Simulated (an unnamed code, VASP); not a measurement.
**Cross-check of BH11C6N2F4 between VASP and the unnamed code**

Wanted: the spread between two codes on one cell, functional and k mesh. Of the first pair: The structure shown is the start of the unnamed-code relaxation below; VASP solves that cell, so the two are compared at the walk's first step.

Method: plane waves, with VASP 6.6.1 beside it; PBE with D3(BJ), in the unnamed code.

## (1) The starting structure

The cell holds 144 atoms: 36 C, 12 N, 66 H, 6 B and 24 F. Cell: a = 11.584 Å, b = 11.584 Å, c = 11.584 Å, α = 90.0°, β = 90.0°, γ = 90.0°.

## (2) the unnamed code: relaxation, PBE with D3(BJ)

The unnamed code runs on its default PAW (the set named soft_2) files.

The two programs are compared at the cell with which this relaxation starts, whose forces are those of its first step.

input.yaml reads:

```yaml
crystal:
  lattice:
    - [11.5837, 0.0, 0.0]
    - [0.0, 11.5837, 0.0]
    - [0.0, 0.0, 11.5837]
  atoms:
    - { symbol: C, position: [0.79447, 0.7889, 0.44452] }
    - { symbol: C, position: [0.86001, 0.68394, 0.39992] }
    - { symbol: "N", position: [0.7963, 0.58061, 0.43151] }
    - { symbol: C, position: [0.7046, 0.52678, 0.36964] }
    - { symbol: C, position: [0.66466, 0.44555, 0.44687] }
    - { symbol: "N", position: [0.73275, 0.44621, 0.54524] }
    - { symbol: C, position: [0.70456, 0.37952, 0.64472] }
    - { symbol: C, position: [0.81517, 0.52644, 0.5299] }
    - { symbol: H, position: [0.71822, 0.8093, 0.3965] }
    - { symbol: H, position: [0.84953, 0.86444, 0.43073] }
    - { symbol: H, position: [0.77134, 0.78962, 0.53436] }
    - { symbol: H, position: [0.86214, 0.68043, 0.31335] }
    - { symbol: H, position: [0.94858, 0.66613, 0.43298] }
    - { symbol: H, position: [0.6851, 0.56, 0.28886] }
    - { symbol: H, position: [0.59196, 0.39562, 0.44506] }
    - { symbol: H, position: [0.64934, 0.30373, 0.62305] }
    - { symbol: H, position: [0.65898, 0.42516, 0.71454] }
    - { symbol: H, position: [0.78542, 0.36598, 0.68662] }
    - { symbol: H, position: [0.88745, 0.53136, 0.59047] }
    - { symbol: C, position: [0.48934, 0.22816, 0.24503] }
    - { symbol: C, position: [0.41283, 0.31684, 0.19372] }
    - { symbol: "N", position: [0.30188, 0.2987, 0.24931] }
    - { symbol: C, position: [0.23391, 0.20219, 0.23535] }
    - { symbol: C, position: [0.12833, 0.22242, 0.29393] }
    - { symbol: "N", position: [0.13995, 0.33183, 0.34279] }
    - { symbol: C, position: [0.05019, 0.39321, 0.39257] }
    - { symbol: C, position: [0.24252, 0.37505, 0.31412] }
    - { symbol: H, position: [0.48626, 0.14798, 0.20087] }
    - { symbol: H, position: [0.4725, 0.20564, 0.33458] }
    - { symbol: H, position: [0.58352, 0.2632, 0.24115] }
    - { symbol: H, position: [0.42839, 0.40734, 0.22374] }
    - { symbol: H, position: [0.40348, 0.3006, 0.10115] }
    - { symbol: H, position: [0.27721, 0.12428, 0.21504] }
    - { symbol: H, position: [0.05698, 0.16741, 0.32152] }
    - { symbol: H, position: [0.08696, 0.47402, 0.43655] }
    - { symbol: H, position: [0.99977, 0.34379, 0.45494] }
    - { symbol: H, position: [0.98823, 0.42562, 0.32236] }
    - { symbol: H, position: [0.26985, 0.4661, 0.31237] }
    - { symbol: C, position: [0.55086, 0.16543, 0.80986] }
    - { symbol: C, position: [0.56344, 0.03513, 0.78531] }
    - { symbol: "N", position: [0.61467, 0.97348, 0.89006] }
    - { symbol: C, position: [0.68732, 0.87252, 0.8802] }
    - { symbol: C, position: [0.68086, 0.82094, 0.99136] }
    - { symbol: "N", position: [0.6039, 0.88306, 0.05743] }
    - { symbol: C, position: [0.56808, 0.85219, 0.17158] }
    - { symbol: C, position: [0.56232, 0.97173, 0.99354] }
    - { symbol: H, position: [0.52757, 0.19689, 0.89963] }
    - { symbol: H, position: [0.50097, 0.20564, 0.73586] }
    - { symbol: H, position: [0.64262, 0.20124, 0.81105] }
    - { symbol: H, position: [0.47822, 0.99821, 0.7693] }
    - { symbol: H, position: [0.62438, 0.01263, 0.7114] }
    - { symbol: H, position: [0.73525, 0.86324, 0.80523] }
    - { symbol: H, position: [0.7068, 0.73506, 0.01693] }
    - { symbol: H, position: [0.5051, 0.77906, 0.17053] }
    - { symbol: H, position: [0.52429, 0.91861, 0.2182] }
    - { symbol: H, position: [0.64542, 0.82441, 0.21701] }
    - { symbol: H, position: [0.4925, 0.02621, 0.01669] }
    - { symbol: C, position: [0.94884, 0.79931, 0.0929] }
    - { symbol: C, position: [0.98956, 0.91632, 0.13348] }
    - { symbol: "N", position: [0.92839, 0.00333, 0.07461] }
    - { symbol: C, position: [0.8407, 0.06907, 0.10731] }
    - { symbol: C, position: [0.80148, 0.13214, 0.01264] }
    - { symbol: "N", position: [0.87725, 0.09979, 0.92458] }
    - { symbol: C, position: [0.87819, 0.15436, 0.80639] }
    - { symbol: C, position: [0.9613, 0.02969, 0.96915] }
    - { symbol: H, position: [0.944, 0.78393, 0.00183] }
    - { symbol: H, position: [0.86715, 0.79417, 0.13574] }
    - { symbol: H, position: [0.00092, 0.72859, 0.12442] }
    - { symbol: H, position: [0.97937, 0.92479, 0.22778] }
    - { symbol: H, position: [0.08416, 0.92546, 0.10902] }
    - { symbol: H, position: [0.78943, 0.05272, 0.18439] }
    - { symbol: H, position: [0.72954, 0.19175, 0.98762] }
    - { symbol: H, position: [0.83274, 0.23228, 0.8142] }
    - { symbol: H, position: [0.8367, 0.0886, 0.75502] }
    - { symbol: H, position: [0.9718, 0.16402, 0.78398] }
    - { symbol: H, position: [0.02992, 0.99226, 0.91436] }
    - { symbol: C, position: [0.54159, 0.77141, 0.63591] }
    - { symbol: C, position: [0.43999, 0.76411, 0.55525] }
    - { symbol: "N", position: [0.36337, 0.8656, 0.55138] }
    - { symbol: C, position: [0.38699, 0.98619, 0.54686] }
    - { symbol: C, position: [0.28463, 0.04076, 0.55293] }
    - { symbol: "N", position: [0.20282, 0.95585, 0.5452] }
    - { symbol: C, position: [0.08074, 0.97816, 0.5285] }
    - { symbol: C, position: [0.24704, 0.85074, 0.55672] }
    - { symbol: H, position: [0.60183, 0.82148, 0.59241] }
    - { symbol: H, position: [0.59521, 0.69831, 0.64297] }
    - { symbol: H, position: [0.50542, 0.80947, 0.72208] }
    - { symbol: H, position: [0.49063, 0.74862, 0.47276] }
    - { symbol: H, position: [0.38909, 0.68962, 0.56977] }
    - { symbol: H, position: [0.47248, 0.01236, 0.55288] }
    - { symbol: H, position: [0.26161, 0.13498, 0.55613] }
    - { symbol: H, position: [0.06878, 0.06624, 0.51453] }
    - { symbol: H, position: [0.03543, 0.94825, 0.59511] }
    - { symbol: H, position: [0.0547, 0.94032, 0.45069] }
    - { symbol: H, position: [0.20097, 0.77232, 0.56608] }
    - { symbol: C, position: [0.02192, 0.36523, 0.04346] }
    - { symbol: C, position: [0.02723, 0.42805, 0.92848] }
    - { symbol: "N", position: [0.14064, 0.48413, 0.91469] }
    - { symbol: C, position: [0.24288, 0.43278, 0.89397] }
    - { symbol: C, position: [0.32279, 0.51699, 0.86674] }
    - { symbol: "N", position: [0.26682, 0.62243, 0.89803] }
    - { symbol: C, position: [0.32867, 0.737, 0.90013] }
    - { symbol: C, position: [0.15879, 0.59451, 0.92872] }
    - { symbol: H, position: [0.93471, 0.32717, 0.0545] }
    - { symbol: H, position: [0.02504, 0.4326, 0.10919] }
    - { symbol: H, position: [0.08897, 0.29996, 0.05931] }
    - { symbol: H, position: [0.01666, 0.35951, 0.86198] }
    - { symbol: H, position: [0.96256, 0.49252, 0.90833] }
    - { symbol: H, position: [0.23718, 0.34119, 0.88416] }
    - { symbol: H, position: [0.41451, 0.52181, 0.84716] }
    - { symbol: H, position: [0.26908, 0.78604, 0.84463] }
    - { symbol: H, position: [0.41025, 0.73612, 0.85674] }
    - { symbol: H, position: [0.34111, 0.76119, 0.98978] }
    - { symbol: H, position: [0.08951, 0.65124, 0.96068] }
    - { symbol: B, position: [0.25338, 0.08485, 0.93711] }
    - { symbol: F, position: [0.15218, 0.14562, 0.93543] }
    - { symbol: F, position: [0.23257, 0.9679, 0.9524] }
    - { symbol: F, position: [0.32965, 0.12112, 0.02156] }
    - { symbol: F, position: [0.28399, 0.09121, 0.8175] }
    - { symbol: B, position: [0.2186, 0.75742, 0.24992] }
    - { symbol: F, position: [0.20252, 0.67924, 0.15352] }
    - { symbol: F, position: [0.31204, 0.72496, 0.31997] }
    - { symbol: F, position: [0.10962, 0.74841, 0.29958] }
    - { symbol: F, position: [0.2541, 0.87065, 0.23684] }
    - { symbol: B, position: [0.68828, 0.46885, 0.0056] }
    - { symbol: F, position: [0.64978, 0.37498, 0.07409] }
    - { symbol: F, position: [0.58961, 0.53965, 0.98963] }
    - { symbol: F, position: [0.749, 0.40781, 0.91521] }
    - { symbol: F, position: [0.76163, 0.53947, 0.06539] }
    - { symbol: B, position: [0.79274, 0.09972, 0.45422] }
    - { symbol: F, position: [0.67407, 0.11861, 0.4174] }
    - { symbol: F, position: [0.79144, 0.04406, 0.55333] }
    - { symbol: F, position: [0.84236, 0.20854, 0.48091] }
    - { symbol: F, position: [0.85916, 0.04962, 0.36569] }
    - { symbol: B, position: [0.36756, 0.4354, 0.587] }
    - { symbol: F, position: [0.39988, 0.45206, 0.46721] }
    - { symbol: F, position: [0.40154, 0.32104, 0.59752] }
    - { symbol: F, position: [0.24862, 0.44071, 0.60989] }
    - { symbol: F, position: [0.45082, 0.5097, 0.63593] }
    - { symbol: B, position: [0.9427, 0.71067, 0.73079] }
    - { symbol: F, position: [0.8298, 0.68708, 0.71151] }
    - { symbol: F, position: [0.97007, 0.81029, 0.80485] }
    - { symbol: F, position: [0.98168, 0.75727, 0.62321] }
    - { symbol: F, position: [0.0145, 0.62642, 0.76156] }
kpoints:
  mp_grid: { grid: [1, 1, 1] }
hamiltonian:
  xc: pbe
  dispersion: d3bj
scf:
  occupations: { method: fixed }
output:
  forces: true
relax:
  f_tol: 0.05
  max_steps: 200
```

Launch:

```bash
dft run input.yaml --threads 4 --pin off --max-ram 8192MiB --backend cpu --events-out ev --progress --plain --runs-dir out
```

Numbers of over 12 decimals in the logs are rounded to 6 here.

Output:

```text
Engine: dft, aarch64-unknown-linux-gnu
Pseudopotentials: kind: paw
Pseudopotential: C, paw, valence charge 4, recommended cutoff 420 eV (normal), C.paw
Pseudopotential: N, paw, valence charge 5, recommended cutoff 420 eV (normal), N.paw
Pseudopotential: H, paw, valence charge 1, recommended cutoff 420 eV (normal), H.paw
Pseudopotential: B, paw, valence charge 3, recommended cutoff 420 eV (normal), B.paw
Pseudopotential: F, paw, valence charge 7, recommended cutoff 420 eV (normal), F.paw
Functional definition: PBE
  parameter kappa = 0.804
  parameter beta = 0.066725
  exchange = pbe_x(kappa = kappa, mu = beta*pi^2/3)
  correlation = pbe_c(beta = beta)
Crystal: 144 atoms, lattice volume = 1554.325 Å³
Basis set: ecut = 420 eV, 30551 PW (Γ), exchange–correlation on 160×160×160 points (8 copies of the dense FFT grid, shifted against one another)
Bands: 372, of which v1, the nominal top of the filled ones, is band 228 counted from 1 (227 counted from 0)
Symmetry: 1 space group operations
Space group: P1 (ITA 1), of the structure as read, at distance tolerance 1.2e-4 Å
k-points: 1
Non-local potential: C, projectors of the file, l = 0: 2, l = 1: 2, l = 2: 1
Non-local potential: N, projectors of the file, l = 0: 2, l = 1: 2, l = 2: 1
Non-local potential: H, projectors of the file, l = 0: 2, l = 1: 1
Non-local potential: B, projectors of the file, l = 0: 2, l = 1: 2, l = 2: 1
Non-local potential: F, projectors of the file, l = 0: 2, l = 1: 2, l = 2: 1
PAW form: soft (Blöchl's): semilocal exchange-correlation on the pseudo side does not see the compensation charge
PAW one-centre angular grid: C, 110 points (default); XC on 64 Gauss nodes
PAW one-centre angular grid: N, 110 points (default); XC on 64 Gauss nodes
PAW one-centre angular grid: H, 110 points (default); XC on 64 Gauss nodes
PAW one-centre angular grid: B, 110 points (default); XC on 64 Gauss nodes
PAW one-centre angular grid: F, 110 points (default); XC on 64 Gauss nodes
Initial density: superposition of atomic densities (neutral atoms: chi_scale 0, normalization atom), corrected by the library's trained network
Initial wavefunctions: pseudopotential atomic-orbital guess
Functional: x = pbe(κ = 0.804, μ = 0.219515), c = pbe(β = 0.066725)
SCF iter   1: F=—  HF=-35061.281193 eV  |F-HF|=—  |Δ(HF+E_count)|=         —  Δρ=6.16e-3  dr2=7.03e-1  ethr=1.77e-3  ⟨swp⟩=5.0  Hψ=1168  notcnv=0  defer=138
preconditioner: auto → Resta (q_TF=auto, 2.224 Å⁻¹)  ε∞=2.4  [insulator: Δε(μ)=4.176 eV  Ē_g=17.149 eV  n_scr=256 (ndim 8)  ℏωp=20.1 eV  f_vac=0.261  ε∞_Penn≈2.4]
SCF iter   2: F=—  HF=-35061.139421 eV  |F-HF|=—  |Δ(HF+E_count)|=   1.42e-1  Δρ=2.91e-3  dr2=1.38e-1  ethr=1.54e-4  ⟨swp⟩=3.0  Hψ=553  notcnv=0  defer=142
SCF iter   3: F=—  HF=-35061.123980 eV  |F-HF|=—  |Δ(HF+E_count)|=   1.54e-2  Δρ=1.31e-3  dr2=3.53e-2  ethr=3.04e-5  ⟨swp⟩=2.0  Hψ=441  notcnv=0  defer=66
automatic band count: iteration 3 solves 296 bands in place of 372: the levels show a gap, and the empty bands left out lie too high to hold charge; the band table lists the bands solved (type scf.n_extra_bands for more)
SCF iter   4: F=—  HF=-35061.120164 eV  |F-HF|=—  |Δ(HF+E_count)|=   3.82e-3  Δρ=4.05e-4  dr2=3.17e-3  ethr=7.75e-6  ⟨swp⟩=3.0  Hψ=507  notcnv=0  defer=66
SCF iter   5: F=—  HF=-35061.120116 eV  |F-HF|=—  |Δ(HF+E_count)|=   4.83e-5  Δρ=1.99e-4  dr2=6.91e-4  ethr=6.94e-7  ⟨swp⟩=2.0  Hψ=512  notcnv=0  defer=66
SCF iter   6: F=—  HF=-35061.120090 eV  |F-HF|=—  |Δ(HF+E_count)|=   2.54e-5  Δρ=6.78e-5  dr2=8.17e-5  ethr=1.52e-7  ⟨swp⟩=2.0  Hψ=442  notcnv=0  defer=66
SCF iter   7: F=-35061.120088 eV  HF=-35061.120090 eV  |F-HF|=2.08e-6  |Δ(HF+E_count)|=   3.47e-7  Δρ=2.31e-5  dr2=9.38e-6  ethr=1.37e-8  ⟨swp⟩=4.0  Hψ=935  notcnv=0
SCF 1 converged in 7 iterations: F = -35061.120088 eV  dr2 = 9.38e-6
  greatest PAW one-centre occupation: 0.932 electrons in one spin orbital (limit 2), on the F atom at site 143 (counted from 0), in its partial waves of l = 0
relax step   1: F+E_penalty+E_count = -35061.12008805 eV  Δ(F+E_penalty+E_count) = +0.000e0 eV  max|allowed force component| = 4.150e0 eV/Å  Δτ_max = 0.0000 Å  (7 SCF iters, dr2 threshold 6.25e-5 eV, accepted)
Initial density: handed on by an earlier stage of this run
Initial wavefunctions: those handed on with the density
iter 1 solved again at ethr=6.59e-4 eV; its pass at ethr=3.10e-3 eV (dr2=3.00e0 eV) is discarded
SCF iter   1: F=—  HF=-35069.094632 eV  |F-HF|=—  |Δ(HF+E_count)|=         —  Δρ=2.06e-2  dr2=3.03e0  ethr=6.59e-4  ⟨swp⟩=1.0  Hψ=1100  notcnv=0  defer=62
automatic band count: iteration 1 solves 296 bands in place of 372: the levels show a gap, and the empty bands left out lie too high to hold charge; the band table lists the bands solved (type scf.n_extra_bands for more)
[...]
- { symbol: H, position: [0.257788, 0.458939, 0.341538] }
    - { symbol: C, position: [0.552596, 0.180875, 0.832159] }
    - { symbol: C, position: [0.571642, 0.064913, 0.774299] }
    - { symbol: N, position: [0.591782, 0.969854, 0.857044] }
    - { symbol: C, position: [0.669579, 0.880508, 0.841807] }
    - { symbol: C, position: [0.653881, 0.804958, 0.931192] }
    - { symbol: N, position: [0.566495, 0.849789, -0.000795098] }
    - { symbol: C, position: [0.521346, 0.797836, 0.105312] }
    - { symbol: C, position: [0.530087, 0.949754, 0.953087] }
    - { symbol: H, position: [0.477640, 0.178639, 0.889731] }
    - { symbol: H, position: [0.534184, 0.244793, 0.764898] }
    - { symbol: H, position: [0.628051, 0.209523, 0.881589] }
    - { symbol: H, position: [0.495505, 1.041378, 0.723232] }
    - { symbol: H, position: [0.646287, 0.065617, 0.716029] }
    - { symbol: H, position: [0.730356, 0.878540, 0.770569] }
    - { symbol: H, position: [0.696015, 0.724183, -0.047136] }
    - { symbol: H, position: [0.516141, 0.704186, 0.094150] }
    - { symbol: H, position: [0.435127, 0.832038, 0.123382] }
    - { symbol: H, position: [0.579404, 0.817562, 0.177517] }
    - { symbol: H, position: [0.461331, 0.00397545, -0.013375] }
    - { symbol: C, position: [0.918822, 0.796348, 0.106680] }
    - { symbol: C, position: [0.979491, 0.908758, 0.136757] }
    - { symbol: N, position: [0.932722, 0.00551454, 0.068798] }
    - { symbol: C, position: [0.868149, 0.097683, 0.108931] }
    - { symbol: C, position: [0.841797, 0.164371, 0.014992] }
    - { symbol: N, position: [0.890494, 0.110790, 0.919823] }
    - { symbol: C, position: [0.891920, 0.154746, 0.801716] }
    - { symbol: C, position: [0.945295, 0.014952, 0.954270] }
    - { symbol: H, position: [0.922085, 0.780027, 0.013434] }
    - { symbol: H, position: [0.828016, 0.796787, 0.133438] }
    - { symbol: H, position: [-0.035968, 0.725106, 0.149085] }
    - { symbol: H, position: [0.968420, 0.932173, 0.227725] }
    - { symbol: H, position: [0.072172, 0.903159, 0.118503] }
    - { symbol: H, position: [0.845853, 0.108429, 0.199384] }
    - { symbol: H, position: [0.793755, 0.244524, 1.007619] }
    - { symbol: H, position: [0.816404, 0.209558, 0.788739] }
    - { symbol: H, position: [0.889448, 0.082509, 0.740993] }
    - { symbol: H, position: [0.970791, 0.205049, 0.787468] }
    - { symbol: H, position: [-0.00714525, 0.955707, 0.899362] }
    - { symbol: C, position: [0.523746, 0.726820, 0.558640] }
    - { symbol: C, position: [0.420448, 0.752954, 0.482000] }
    - { symbol: N, position: [0.370014, 0.866798, 0.507419] }
    - { symbol: C, position: [0.426802, 0.971648, 0.500325] }
    - { symbol: C, position: [0.349189, 0.054970, 0.531839] }
    - { symbol: N, position: [0.246825, 0.999468, 0.557050] }
    - { symbol: C, position: [0.141989, 1.055446, 0.600158] }
    - { symbol: C, position: [0.260916, 0.885396, 0.541552] }
    - { symbol: H, position: [0.594326, 0.788579, 0.545452] }
[...]
- { symbol: C, position: [-0.012825, 0.428346, 0.110989] }
    - { symbol: C, position: [-0.00674309, 0.459944, 0.983625] }
    - { symbol: N, position: [0.112098, 0.484722, 0.947270] }
    - { symbol: C, position: [0.202394, 0.406275, 0.944617] }
    - { symbol: C, position: [0.298928, 0.466361, 0.913493] }
    - { symbol: N, position: [0.265627, 0.579886, 0.897947] }
    - { symbol: C, position: [0.339792, 0.673636, 0.858236] }
    - { symbol: C, position: [0.152343, 0.589350, 0.919109] }
[...]
- { symbol: H, position: [-0.039385, 0.389679, 0.929164] }
    - { symbol: H, position: [0.941297, 0.536600, 0.964716] }
    - { symbol: H, position: [0.189787, 0.314972, 0.961056] }
    - { symbol: H, position: [0.387234, 0.439503, 0.899441] }
    - { symbol: H, position: [0.349011, 0.667908, 0.764131] }
    - { symbol: H, position: [0.424727, 0.663144, 0.898313] }
    - { symbol: H, position: [0.300804, 0.756401, 0.882460] }
    - { symbol: H, position: [0.102596, 0.668294, 0.912914] }
    - { symbol: B, position: [0.247682, 0.056543, 0.932697] }
    - { symbol: F, position: [0.155472, 0.133668, 0.910913] }
    - { symbol: F, position: [0.207177, 0.955030, 0.985215] }
    - { symbol: F, position: [0.327280, 0.111751, 0.00992194] }
    - { symbol: F, position: [0.305128, 0.029450, 0.828912] }
    - { symbol: B, position: [0.232354, 0.687042, 0.251866] }
    - { symbol: F, position: [0.154470, 0.667426, 0.159678] }
    - { symbol: F, position: [0.333449, 0.620367, 0.234384] }
    - { symbol: F, position: [0.178929, 0.652673, 0.357124] }
    - { symbol: F, position: [0.261649, 0.805387, 0.257292] }
    - { symbol: B, position: [0.669666, 0.485559, 0.029252] }
    - { symbol: F, position: [0.643476, 0.428921, 0.133574] }
    - { symbol: F, position: [0.568061, 0.527332, 0.976272] }
    - { symbol: F, position: [0.726346, 0.407220, 0.953544] }
    - { symbol: F, position: [0.744613, 0.580077, 0.052787] }
    - { symbol: B, position: [0.807302, 0.123078, 0.453005] }
    - { symbol: F, position: [0.763468, 0.185418, 0.357956] }
    - { symbol: F, position: [0.723173, 0.046295, 0.496030] }
    - { symbol: F, position: [0.841817, 0.200466, 0.541754] }
    - { symbol: F, position: [0.906774, 0.060191, 0.414904] }
    - { symbol: B, position: [0.389558, 0.395199, 0.581188] }
    - { symbol: F, position: [0.401082, 0.468741, 0.484625] }
    - { symbol: F, position: [0.467156, 0.300018, 0.568128] }
    - { symbol: F, position: [0.275779, 0.351961, 0.588134] }
    - { symbol: F, position: [0.418459, 0.456763, 0.682457] }
    - { symbol: B, position: [0.976028, 0.781605, 0.721635] }
    - { symbol: F, position: [0.901106, 0.874289, 0.694822] }
    - { symbol: F, position: [1.058101, 0.818957, 0.804397] }
    - { symbol: F, position: [1.033263, 0.743621, 0.620976] }
    - { symbol: F, position: [-0.089148, 0.688846, 0.768839] }
```

Elapsed: 5.7 min, on 4 threads of Arm Neoverse V1, shared host; peak memory 1.7 GiB.

The column dr2 measures how far the density is from self-consistency, as an energy; F and HF (Harris–Foulkes) agree once it is small.

(Continued in part 2 of 2.)

[Lines on the potential files, build, host, timing and source positions are cut from VASP's logs without a mark.]

[Logs are printed without paths, hosts, clocks, repeated set-up lines and the standing remarks that a program may print on its own settings, such as how far it seeks lower states.]

[Hosts, paths, dates, database ids (printed as entryN), source tags and the programs' standing remarks are cut or masked in the printed files.]

[VASP runs that did not converge can be left out without a line of their own.]
